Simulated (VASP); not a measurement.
VASP runs on CdI2 (space group P-3m1) share one base input (PBE GGA, plane waves, VASP's PBE PAW potentials (set 64)) and change the settings named in each case.

**INCAR**
```
# general
SYSTEM =CdI2
PREC   =Accurate
ENCUT  =300
LREAL  =Auto   # projection in real space or not
LASPH  =.True.

# electronic loop
EDIFF  =1E-6   # SCF stop (eV)
NELM   =100   # most electronic steps
ALGO   =Normal   # blocked Davidson
LMAXMIX=4   # l cut-off of mixed one-centre charges

# smearing
ISMEAR =0   # Gaussian
SIGMA  =0.01   # width (eV)

# functional
GGA    =PE   # PBE

# ions
ISIF   =2

# output
LWAVE  =.False.
LCHARG =.False.
```

File KPOINTS:
```
Automatic mesh
0
Gamma
6 6 1
0 0 0
```

POSCAR:
```
CdI2
1
    4.1948930000     0.0000000000     0.0000000000
   -2.0974470000     3.6328840000     0.0000000000
    0.0000000000     0.0000000000    42.4160620000
Cd I
6 12
Direct
  0.3333330000   0.6666670000   0.2500000000
  0.6666670000   0.3333330000   0.7500000000
  0.0000000000   0.0000000000   0.4167000000
  0.0000000000   0.0000000000   0.5833000000
  0.0000000000   0.0000000000   0.0834000000
  0.0000000000   0.0000000000   0.9166000000
  0.6666670000   0.3333330000   0.3771000000
  0.3333330000   0.6666670000   0.6229000000
  0.3333330000   0.6666670000   0.1231000000
  0.6666670000   0.3333330000   0.8769000000
  0.3333330000   0.6666670000   0.9564000000
  0.6666670000   0.3333330000   0.0436000000
  0.6666670000   0.3333330000   0.5437000000
  0.3333330000   0.6666670000   0.4563000000
  0.3333330000   0.6666670000   0.7897000000
  0.6666670000   0.3333330000   0.2103000000
  0.0000000000   0.0000000000   0.7104000000
  0.0000000000   0.0000000000   0.2896000000
```

POTCAR, in this order: Cd I (PBE.64 set). Program: vasp_std.

```csv
change,E(σ→0) (eV/atom),pressure (GPa),gap on the mesh (eV)
base run,-1.8144,3.21,2.37
NBANDS = 78,-1.8144,3.22,-
KPOINTS 4×4×1 Γ-centred mesh,-1.8052,3.36,2.37
EDIFF = 1E-12 (not converged),-1.8144,3.22,2.37
"GGA_COMPAT = .FALSE., LNONCOLLINEAR = .TRUE., LSORBIT = .TRUE., MAGMOM = 0.0 0.0 0.0 0.0 0.0 0.0 0.0 0.0 0.0 0.0 0.0 0.0 0.0 0.0 0.0 0.0 0.0 0.0 0.0 0.0 0.0 0.0 0.0 0.0 0.0 0.0 0.0 0.0 0.0 0.0 0.0 0.0 0.0 0.0 0.0 0.0 0.0 0.0 0.0 0.0 0.0 0.0 0.0 0.0 0.0 0.0 0.0 0.0 0.0 0.0 0.0 0.0 0.0 0.0, program vasp_ncl",…,…,…
```

Task: Complete the blanks.

Result: 
- GGA_COMPAT = .FALSE., LNONCOLLINEAR = .TRUE., LSORBIT = .TRUE., MAGMOM = 0.0 0.0 0.0 0.0 0.0 0.0 0.0 0.0 0.0 0.0 0.0 0.0 0.0 0.0 0.0 0.0 0.0 0.0 0.0 0.0 0.0 0.0 0.0 0.0 0.0 0.0 0.0 0.0 0.0 0.0 0.0 0.0 0.0 0.0 0.0 0.0 0.0 0.0 0.0 0.0 0.0 0.0 0.0 0.0 0.0 0.0 0.0 0.0 0.0 0.0 0.0 0.0 0.0 0.0, program vasp_ncl, E(σ→0) (eV/atom): -1.9140
- GGA_COMPAT = .FALSE., LNONCOLLINEAR = .TRUE., LSORBIT = .TRUE., MAGMOM = 0.0 0.0 0.0 0.0 0.0 0.0 0.0 0.0 0.0 0.0 0.0 0.0 0.0 0.0 0.0 0.0 0.0 0.0 0.0 0.0 0.0 0.0 0.0 0.0 0.0 0.0 0.0 0.0 0.0 0.0 0.0 0.0 0.0 0.0 0.0 0.0 0.0 0.0 0.0 0.0 0.0 0.0 0.0 0.0 0.0 0.0 0.0 0.0 0.0 0.0 0.0 0.0 0.0 0.0, program vasp_ncl, pressure (GPa): 3.30
- GGA_COMPAT = .FALSE., LNONCOLLINEAR = .TRUE., LSORBIT = .TRUE., MAGMOM = 0.0 0.0 0.0 0.0 0.0 0.0 0.0 0.0 0.0 0.0 0.0 0.0 0.0 0.0 0.0 0.0 0.0 0.0 0.0 0.0 0.0 0.0 0.0 0.0 0.0 0.0 0.0 0.0 0.0 0.0 0.0 0.0 0.0 0.0 0.0 0.0 0.0 0.0 0.0 0.0 0.0 0.0 0.0 0.0 0.0 0.0 0.0 0.0 0.0 0.0 0.0 0.0 0.0 0.0, program vasp_ncl, gap on the mesh (eV): 2.05

Energies of different potentials or functionals have different zeros. At this cut-off the stress carries a Pulay error, which pulls relaxed volumes low.

The structure comes from a computed database's CdI2 entry; how it stands against other phases isn't given here. The cell was not relaxed at this level, and it may have been scaled.
